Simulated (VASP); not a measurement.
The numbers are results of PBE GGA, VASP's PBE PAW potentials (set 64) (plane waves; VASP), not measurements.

VASP ran on this input.

### KPOINTS
```
Automatic mesh
0
Gamma
3 3 4
0 0 0
```

File POSCAR:
```
ZnGeP2
6.6023480
 -0.4121624610   0.4121624610   0.8125541095
  0.4121624610  -0.4121624610   0.8125541095
  0.4121624610   0.4121624610  -0.8125541095
Zn Ge P
2 2 4
Direct
  0.7354830000   0.2586760000   0.4913260000
  0.0114770000  -0.0133550000  -0.0129450000
  0.2457550000   0.7308970000   0.4811750000
  0.4905070000   0.5018390000  -0.0024000000
  0.1289840000   0.6227910000   0.0065400000
  0.3938460000   0.3878930000   0.5348230000
  0.6232880000   0.1405470000   1.0064120000
  0.8706600000   0.8707120000   0.4950680000
```

### INCAR
```
! general
SYSTEM =ZnGeP2
PREC   =Accurate
ENCUT  =300
LREAL  =.FALSE.
LASPH  =.TRUE.

! electronic loop
EDIFF  =1E-6
NELM   =100
ALGO   =Normal
LMAXMIX=4

! smearing
ISMEAR =-1
SIGMA  =0.02

! functional
GGA    =PE

! ions
ISIF   =2

! output
LWAVE  =.FALSE.
LCHARG =.FALSE.
```

POTCAR, in this order: Zn Ge_d P (PBE.64 set). Program: vasp_std.

At this cut-off the stress carries a Pulay error, which pulls relaxed volumes low.

Predict the energy per atom (σ→0), pressure.

| Property | Value |
|---|---|
| energy per atom (σ→0) | -4.269 eV/atom |
| pressure | 2.74 GPa |

OSZICAR:
```
...
DAV:   9    -0.341508644726E+02    0.16892E-02   -0.30562E-02  2148   0.168E+00    0.226E-01
DAV:  10    -0.341509297473E+02   -0.65275E-04   -0.34166E-03  1939   0.112E+00    0.119E-01
DAV:  11    -0.341511256148E+02   -0.19587E-03   -0.65174E-04  1924   0.367E-01    0.789E-02
DAV:  12    -0.341512670062E+02   -0.14139E-03   -0.24876E-04  1953   0.134E-01    0.273E-02
DAV:  13    -0.341512974756E+02   -0.30469E-04   -0.51407E-05  1772   0.738E-02    0.892E-03
DAV:  14    -0.341512991015E+02   -0.16259E-05   -0.87769E-06  1793   0.587E-02    0.393E-03
DAV:  15    -0.341513000888E+02   -0.98729E-06   -0.35244E-06  1684   0.195E-02
   1 F= -.34151300E+02 E0= -.34151300E+02  d E =-.156947E-10
```

The structure comes from a computed database's ZnGeP2 entry; how it stands against other phases isn't given here. The cell was not relaxed at this level, atoms are displaced from their ideal sites. The k-mesh is coarse (spacing up to 0.43 per Å, 2π included), so the numbers may not be converged in it.
